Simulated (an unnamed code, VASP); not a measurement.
# CuPd2F: VASP beside the unnamed code, part 2 of 2

Aim: how closely do two programs agree when they are given the same cell, functional and k mesh? The cell is generated by rule, not measured, and may not be a known phase. The cell comes out of the VASP series on this material, whose earlier steps may have relaxed, scaled or displaced it; both programs get it as it stands.

VASP 6.6.1 and the unnamed code.

So far. Step 5 (unnamed code: single point, PBE): The run ends at a pressure of 0.04 GPa.

### Step 6. VASP: single point, PBE

Level of this step: PBE, no spin polarisation; plane waves and PAW (Cu, Pd, F); invented cell (VASP).

The same cell, functional, mesh and smearing now go to VASP, with its own data sets and cutoff.

The input, INCAR:

```
SYSTEM = CuPd2F
PREC = Accurate
ENCUT = 520
EDIFF = 1E-06
NELM = 100
ISMEAR = -5
SIGMA = 0.05
LREAL = .FALSE.
ALGO = Normal
GGA = PE
LORBIT = 11
LWAVE = .FALSE.
LCHARG = .FALSE.
KPAR = 2
NEDOS = 2001
```

The input, POSCAR:

```
CuPd2F
1.0
    4.5847834003      0.0000000000      0.0000000000
   -2.2923917002      3.9705388978      0.0000000000
    0.0000000000      0.0000000000      3.7092636661
Cu Pd F
1 2 1
Direct
    0.0000000000      0.0000000000      0.5000000000
    0.3333333300      0.6666666700      0.0000000000
    0.6666666700      0.3333333300      0.0000000000
    0.0000000000      0.0000000000      0.0000000000
```

The input, KPOINTS:

```
Automatic mesh
0
Gamma
8 8 9
0 0 0
```

PAW data sets: Cu, Pd and F (PBE family, release 64).

The run is started by

```
$ mpirun -np 2 vasp_std
```

Numbers of over 12 decimals in the logs are rounded to 6 here.

Output:

```text
[... set-up lines as in an earlier step ...]
 entering main loop
       N       E                     dE             d eps       ncg     rms          rms(c)
DAV:   1     0.302193756434E+03    0.30219E+03   -0.18163E+04  2300   0.193E+03
DAV:   2     0.901317651655E+01   -0.29318E+03   -0.28026E+03  2519   0.401E+02
DAV:   3    -0.169059780503E+02   -0.25919E+02   -0.25040E+02  3044   0.117E+02
DAV:   4    -0.175959045289E+02   -0.68993E+00   -0.68752E+00  2521   0.195E+01
[...]
DAV:  22    -0.150144129848E+02    0.16220E-05   -0.10608E-07  1185   0.675E-03    0.316E-04
DAV:  23    -0.150144142374E+02   -0.12526E-05   -0.49707E-08  1192   0.586E-03    0.389E-04
DAV:  24    -0.150144140966E+02    0.14077E-06   -0.23050E-08  1178   0.206E-03
   1 F= -.15014414E+02 E0= -.15014414E+02  d E =0.000000E+00
 -----------------------------------------------------------------------------
|                                                                             |
|           W    W    AA    RRRRR   N    N  II  N    N   GGGG   !!!           |
|           W    W   A  A   R    R  NN   N  II  NN   N  G    G  !!!           |
|           W    W  A    A  R    R  N N  N  II  N N  N  G       !!!           |
|           W WW W  AAAAAA  RRRRR   N  N N  II  N  N N  G  GGG   !            |
|           WW  WW  A    A  R   R   N   NN  II  N   NN  G    G                |
|           W    W  A    A  R    R  N    N  II  N    N   GGGG   !!!           |
|                                                                             |
|     Tetrahedron method does not include variations of the Fermi             |
|     occupations, so forces and stress will be inaccurate. We suggest        |
|     using a different smearing scheme ISMEAR = 1 or 2 for metals in         |
|     relaxations.                                                            |
|                                                                             |
 -----------------------------------------------------------------------------
```

From OUTCAR (step 6):

```text
  Total        0.1127501      0.1127501      0.0072168     -0.0000000     -0.0000000      0.0000000
  in kB        2.6752949      2.6752949      0.1712377     -0.0000000     -0.0000000      0.0000000
  external PRESSURE =       1.8406092 kB  Pullay stress =       0.0000000 kB

 POSITION                                       TOTAL-FORCE (eV/Angst)
 -----------------------------------------------------------------------------------
      0.00000      0.00000      1.85463         0.000000      0.000000      0.000000
     -0.00000      2.64703      0.00000        -0.000000      0.000000      0.000000
      2.29239      1.32351      0.00000         0.000000     -0.000000     -0.000000
      0.00000      0.00000      0.00000        -0.000000      0.000000      0.000000
 -----------------------------------------------------------------------------------
    total drift:                                0.000000      0.000000     -0.000000

  FREE ENERGIE OF THE ION-ELECTRON SYSTEM (eV)
  ---------------------------------------------------
  free  energy   TOTEN  =       -15.0144140966 eV

  energy  without entropy=      -15.0144140966  energy(sigma->0) =      -15.01441410

[... 1 part as in an earlier step ...]

[... 2 further parts left out ...]
[key lines of the parts left out:]
E-fermi :   4.5425
```

The DOS at the Fermi level is high for the number of transition-metal atoms. It is one value on this mesh and may be a narrow spike; if it stands, a magnetic instability is possible, which a run without spin can't show. With tetrahedra the forces and stress of a metal are not exact derivatives of the energy.

### Step 7. Comparison

Compared:

```tsv
quantity	unnamed code	VASP	difference
pressure (GPa)	0.04	0.18	-0.15
```

The unnamed code's pressure holds a Pulay correction of 0.23 GPa; VASP's holds none.

### Step 8. VASP: band structure, PBE, spin-orbit coupling

The same path points are solved in both programs, so levels can be compared one by one.

The input, INCAR:

```
SYSTEM = CuPd2F
PREC = Accurate
ENCUT = 520
EDIFF = 1E-06
NELM = 100
ISMEAR = 0
SIGMA = 0.05
LREAL = .FALSE.
ALGO = Normal
GGA = PE
LNONCOLLINEAR = .TRUE.
MAGMOM = 0 0 0 0 0 0 0 0 0 0 0 0
NBANDS = 50
GGA_COMPAT = .FALSE.
LASPH = .TRUE.
LSORBIT = .TRUE.
LMAXMIX = 4
LORBIT = 11
LWAVE = .FALSE.
LCHARG = .FALSE.
KPAR = 2
```

POSCAR is that of step 6.

The input, KPOINTS:

```
Automatic mesh
0
Gamma
5 5 5
0 0 0
```

The input, KPOINTS_OPT:

```
Line mode
16
Line-mode
Reciprocal
  0.00000000   0.00000000   0.00000000 GAMMA
  0.50000000   0.00000000   0.00000000 M

  0.50000000   0.00000000   0.00000000 M
  0.33333333   0.33333333   0.00000000 K

  0.33333333   0.33333333   0.00000000 K
  0.00000000   0.00000000   0.00000000 GAMMA

  0.00000000   0.00000000   0.00000000 GAMMA
  0.00000000   0.00000000   0.50000000 A

  0.00000000   0.00000000   0.50000000 A
  0.50000000   0.00000000   0.50000000 L

  0.50000000   0.00000000   0.50000000 L
  0.33333333   0.33333333   0.50000000 H

  0.33333333   0.33333333   0.50000000 H
  0.00000000   0.00000000   0.50000000 A

  0.50000000   0.00000000   0.50000000 L
  0.50000000   0.00000000   0.00000000 M

  0.33333333   0.33333333   0.00000000 K
  0.33333333   0.33333333   0.50000000 H
```

The run is started by

```
$ mpirun -np 2 vasp_ncl
```

Output:

```text
[... set-up lines as in an earlier step ...]
 entering main loop
       N       E                     dE             d eps       ncg     rms          rms(c)
DAV:   1     0.387811122572E+03    0.38781E+03   -0.17081E+04  1500   0.180E+03
DAV:   2     0.339161754150E+02   -0.35389E+03   -0.32285E+03  1628   0.428E+02
DAV:   3    -0.147544152377E+02   -0.48671E+02   -0.44040E+02  1656   0.166E+02
DAV:   4    -0.176459378376E+02   -0.28915E+01   -0.28302E+01  2000   0.422E+01
[...]
DAV:  16    -0.151095305849E+02   -0.99400E-05   -0.39993E-05  2138   0.185E-01    0.243E-02
DAV:  17    -0.151095249972E+02    0.55878E-05   -0.12144E-05  1720   0.105E-01    0.904E-03
DAV:  18    -0.151095244772E+02    0.51991E-06   -0.80983E-06  1800   0.822E-02
   1 F= -.15109524E+02 E0= -.15106165E+02  d E =-.671804E-02  mag=     0.0000    -0.0000    -0.0000
 Start KPOINTS_OPT (optional k-point list driver)
k-point batch [1-15\144]
       N       E                     dE             ncg
DAV:   1     0.658760349995E+04    0.19950E+04     1500
DAV:   2     0.127058774755E+04   -0.53170E+04     1624
DAV:   3     0.553924186722E+03   -0.71666E+03     1660
DAV:   4     0.516128775400E+03   -0.37795E+02     1878
DAV:   5     0.514940019522E+03   -0.11888E+01     1988
DAV:   6     0.514878042735E+03   -0.61977E-01     2084
DAV:   7     0.514877258378E+03   -0.78436E-03     2044
DAV:   8     0.514877243026E+03   -0.15351E-04     1924
DAV:   9     0.514877242816E+03   -0.21054E-06     1080
[...]
k-point batch [136-144\144]
       N       E                     dE             ncg
DAV:   1     0.987782562971E+04   -0.77051E+04      900
DAV:   2     0.680950044960E+04   -0.30683E+04      986
DAV:   3     0.638786626996E+04   -0.42163E+03      988
DAV:   4     0.636401189673E+04   -0.23854E+02     1100
DAV:   5     0.636336424148E+04   -0.64766E+00     1054
DAV:   6     0.636332976748E+04   -0.34474E-01     1178
DAV:   7     0.636332883327E+04   -0.93420E-03     1120
DAV:   8     0.636332879687E+04   -0.36404E-04     1170
DAV:   9     0.636332879666E+04   -0.21156E-06      558
```

Parts of OUTCAR (step 8):

```text
  Total        0.1258104      0.1258104      0.2401760     -0.0000000      0.0000000      0.0000000
  in kB        2.9851833      2.9851833      5.6988096     -0.0000000      0.0000000      0.0000000
  external PRESSURE =       3.8897254 kB  Pullay stress =       0.0000000 kB

 POSITION                                       TOTAL-FORCE (eV/Angst)
 -----------------------------------------------------------------------------------
      0.00000      0.00000      1.85463        -0.000000      0.000000      0.000000
     -0.00000      2.64703      0.00000         0.000000     -0.000000      0.000000
      2.29239      1.32351      0.00000        -0.000000     -0.000000      0.000000
      0.00000      0.00000      0.00000        -0.000000      0.000000      0.000000
 -----------------------------------------------------------------------------------
    total drift:                                0.000000      0.000000      0.000000

  FREE ENERGIE OF THE ION-ELECTRON SYSTEM (eV)
  ---------------------------------------------------
  free  energy   TOTEN  =       -15.1095244772 eV

  energy  without entropy=      -15.1028064378  energy(sigma->0) =      -15.10616546

 magnetization (x)
# of ion       s       p       d       tot
------------------------------------------
    1       -0.000   0.000  -0.000  -0.000
    2       -0.000   0.000  -0.000  -0.000
    3        0.000   0.000  -0.000  -0.000
    4       -0.000  -0.000   0.000  -0.000
--------------------------------------------------
tot         -0.000   0.000  -0.000  -0.000

 magnetization (y)
# of ion       s       p       d       tot
------------------------------------------
    1        0.000  -0.000   0.000   0.000
    2        0.000   0.000  -0.000  -0.000
    3        0.000   0.000   0.000   0.000
    4        0.000   0.000   0.000   0.000
--------------------------------------------------
tot          0.000   0.000   0.000   0.000

 magnetization (z)
# of ion       s       p       d       tot
------------------------------------------
    1        0.000   0.000  -0.000   0.000
    2        0.000   0.000   0.000   0.000
    3        0.000   0.000   0.000   0.000
    4        0.000   0.000   0.000   0.000
--------------------------------------------------
tot          0.000   0.000  -0.000   0.000

[... 1 part as in an earlier step ...]

[... 2 further parts left out ...]
[key lines of the parts left out:]
E-fermi :   4.4924
```

The run ends at a pressure of 0.39 GPa.

### Step 9. The unnamed code: band structure, PBE, spin-orbit coupling

The same cell, functional, mesh and smearing now go to the unnamed code, which takes its cutoff from its data sets.

The cell comes out of the VASP series on this material, whose earlier steps may have relaxed, scaled or displaced it; both programs get it as it stands.

The input, input.yaml:

```yaml
crystal:
  lattice:
    - [4.5847834003, 0.0, 0.0]
    - [-2.2923917002, 3.9705388978, 0.0]
    - [0.0, 0.0, 3.7092636661]
  atoms:
    - { symbol: Cu, position: [0.0, 0.0, 0.5] }
    - { symbol: Pd, position: [0.33333333, 0.66666667, 0.0] }
    - { symbol: Pd, position: [0.66666667, 0.33333333, 0.0] }
    - { symbol: F, position: [0.0, 0.0, 0.0] }
hamiltonian:
  xc: pbe
  pseudopotentials: { kind: paw_fr }
magnetization:
  noncollinear: true
  spin_orbit: true
kpoints:
  mp_grid: { grid: [5, 5, 5] }
  band_path:
    path:
      - [0.0, 0.0, 0.0]
      - [0.13333, 0.0, 0.0]
      - [0.3, 0.0, 0.0]
      - [0.46667, 0.0, 0.0]
      - [0.46667, 0.06667, 0.0]
      - [0.41111, 0.17778, 0.0]
      - [0.35556, 0.28889, 0.0]
      - [0.28889, 0.28889, 0.0]
      - [0.17778, 0.17778, 0.0]
      - [0.06667, 0.06667, 0.0]
      - [0.0, 0.0, 0.03333]
      - [0.0, 0.0, 0.2]
      - [0.0, 0.0, 0.36667]
      - [0.0, 0.0, 0.5]
      - [0.16667, 0.0, 0.5]
      - [0.3, 0.0, 0.5]
      - [0.46667, 0.0, 0.5]
      - [0.46667, 0.06667, 0.5]
      - [0.41111, 0.17778, 0.5]
      - [0.35556, 0.28889, 0.5]
      - [0.28889, 0.28889, 0.5]
      - [0.17778, 0.17778, 0.5]
      - [0.06667, 0.06667, 0.5]
      - [0.5, 0.0, 0.46667]
      - [0.5, 0.0, 0.3]
      - [0.5, 0.0, 0.13333]
      - [0.33333, 0.33333, 0.0]
      - [0.33333, 0.33333, 0.16667]
      - [0.33333, 0.33333, 0.33333]
      - [0.33333, 0.33333, 0.5]
    npoints: 1
scf:
  occupations: { method: gaussian, width: 0.05 }
  n_extra_bands: 16
output:
  forces: true
  stress: true
  eigenvalues: true
```

The run is started by

```
$ dft run input.yaml --threads 2 --pin off --max-ram 4608MiB --backend cpu --events-out ev --progress --plain --runs-dir out
```

Output:

```text
[...]
non-collinear run that drives no moment, with spin-orbit: no starting moment large enough to seed its density (crystal.atoms[].spin), no starting occupations that ask for one, no magnetisation constraint and no magnetic field, so the semilocal B_xc is pinned to zero
Crystal: 4 atoms, lattice volume = 67.524 Å³
[...]
k-point 1: bands = [... 58 lower, 10.4297, 10.4297, 10.4696, 10.4696, 10.6041, 10.6041, 15.5397, 15.5397, ... 12 higher]
  k-point 2: bands = [... 58 lower, 10.3780, 10.3780, 10.8287, 10.8287, 11.2807, 11.2807, 13.3107, 13.3107, ... 12 higher]
  k-point 14: bands = [... 58 lower, 10.7273, 10.7273, 11.1267, 11.1267, 12.9551, 12.9551, 13.5361, 13.5361, ... 12 higher]
[key lines of the parts left out:]
SCF converged after 15 iterations
Magnetization: |M| = 0.0000 μB,  M = (+0.0000, +0.0000, +0.0000) μB
Free energy (F): -21379.986583 eV
Fermi energy:    10.869646 eV
P = ⅓ Tr σ = 0.1577 GPa (1.577 kbar)
```

The job ended after 46 s (2 threads of Arm Neoverse N1, shared host; peak memory 0.59 GiB).

### Step 10. Differences

What differs besides the data sets and the points named for the pairs above, as far as they apply: spin-orbit coupling enters by fully relativistic files in the unnamed code and inside the spheres in VASP; the data sets hold 62 valence electrons in the unnamed code (fully relativistic PAW (standard-fr) files) and 38 in VASP. Total energies have different zeros and are not compared.

Compared:

```tsv
quantity	unnamed code	VASP	difference
pressure (GPa)	0.16	0.39	-0.23
```

Levels from 3 eV below to 2 eV above the Fermi level differ by 5 meV r.m.s. and 12 meV at most; each VASP level is matched to the nearest of the unnamed code, which flatters the figure a little. The unnamed code's pressure holds a Pulay correction of 0.24 GPa; VASP's holds none.

### Step 11. Summary of results

```yaml
r_m_s_difference_of_levels_near_the_fermi_level_band_structure_pbe: 9.3 meV
difference_in_pressure_single_point_pbe: -0.15 GPa
r_m_s_difference_of_levels_near_the_fermi_level_band_structure_pbe_spin_orbit_coupling: 5.0 meV
```

The difference in pressure is -0.15 GPa (single point, PBE), within the 1 GPa picked in this series as the mark of a large difference. Differences of this kind measure data sets and numerical settings, not the functional's error against experiment.

[Lines on the potential files, build, host, timing and source positions are cut from VASP's logs without a mark.]

[Logs are printed without paths, hosts, clocks, repeated set-up lines and the standing remarks that a program may print on its own settings, such as how far it seeks lower states.]

[Hosts, paths, dates, database ids (printed as entryN), source tags and the programs' standing remarks are cut or masked in the printed files.]
